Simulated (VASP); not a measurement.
Given:

```xyz
8
Lattice="5.6935 0.0000 0.0000 0.0000 3.6637 0.0000 0.0000 0.0000 6.4136" Properties=species:S:1:pos:R:3 pbc="T T T"
Ge     4.5910     2.7478     3.7122
Ge     1.1025     0.9159     2.7014
Ge     3.9493     0.9159     0.5054
Ge     1.7442     2.7478     5.9082
Ir     5.6808     2.7478     1.3434
Ir     0.0127     0.9159     5.0702
Ir     2.8594     0.9159     4.5502
Ir     2.8341     2.7478     1.8634
```

Computed with LDA (Ceperley-Alder, Perdew-Zunger), VASP's LDA PAW potentials (set 64) (plane waves; VASP 6.6.1). Run with 300 eV cut-off, 3×5×3 Γ-centred mesh, Fermi-Dirac smearing of 0.10 eV, potentials Ge_d Ir.

At this cut-off the stress carries a Pulay error, which pulls relaxed volumes low. Energy and stress use the plane-wave basis of the starting cell.

Question: The ions, cell shape and volume are relaxed. Predict the relaxed structure.

Answer: 
```xyz
8
Lattice="5.4936 0.0000 0.0000 0.0000 3.6057 0.0000 0.0000 0.0000 6.1520" Properties=species:S:1:pos:R:3 pbc="T T T"
Ge     4.4450     2.7043     3.5841
Ge     1.0486     0.9014     2.5679
Ge     3.7953     0.9014     0.5081
Ge     1.6982     2.7043     5.6439
Ir     5.4636     2.7043     1.2645
Ir     0.0300     0.9014     4.8876
Ir     2.7767     0.9014     4.3405
Ir     2.7168     2.7043     1.8116
```
Space group Pnma (62), at a tolerance of 0.03 Å.

Question: How do energy and volume change from the first to the last step?

Answer: The energy (σ→0) changes by -92.1 meV/atom and the volume by -8.9 %, in 23 ionic steps.

The structure comes from a computed database's GeIr entry; how it stands against other phases isn't given here. This run relaxes it. Symmetry was kept, so distortions that lower it aren't found. The k-mesh is coarse (spacing up to 0.38 per Å, 2π included), so the numbers may not be converged in it. The run is one of a series of settings (EDIFFG = -0.01, IBRION = 2, ISIF = 3, NSW = 50 against the base run), some of them coarse on purpose.
